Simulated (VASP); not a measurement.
Band gaps of ZnF2 (rutile) from VASP (PAW), without and with spin-orbit coupling. Semilocal levels are at their own relaxed cell, hybrids and mBJ at PBE's; 0.00 means no gap at that level.

The cell of the PBE run:

```cif
data_F4Zn2
_chemical_formula_sum 'Zn2 F4'
_space_group_name_H-M_alt 'P 1'
_space_group_IT_number 1
_cell_length_a 4.80128
_cell_length_b 4.80128
_cell_length_c 3.18723
_cell_angle_alpha 90.000
_cell_angle_beta 90.000
_cell_angle_gamma 90.000
loop_
_space_group_symop_operation_xyz
  'x, y, z'
loop_
_atom_site_label
_atom_site_type_symbol
_atom_site_fract_x
_atom_site_fract_y
_atom_site_fract_z
_atom_site_occupancy
Zn1 Zn 0.00000 0.00000 0.00000 1
Zn2 Zn 0.50000 0.50000 0.50000 1
F1 F 0.30417 0.30417 0.00000 1
F2 F 0.80417 0.19583 0.50000 1
F3 F 0.19583 0.80417 0.50000 1
F4 F 0.69583 0.69583 0.00000 1
```

```csv
level,gap without SOC (eV),gap with SOC (eV),shift (eV)
PBE,3.43,[?],[?]
PBEsol,3.35,[?],[?]
```

**Question.** What belongs in the gaps?

**Answer.** 
- PBEsol, gap with SOC (eV): 3.34
- PBEsol, shift (eV): -0.01
- PBE, gap with SOC (eV): 3.42
- PBE, shift (eV): -0.01

Only levels that ran to the end are used. Left out are those held back, those with too coarse a band path, GW runs whose mesh misses a band edge, hybrids' fits of cells that aren't cubic and levels without matching references; a question may draw on a part of the rest.

The compound is ZnF2 in the rutile structure.
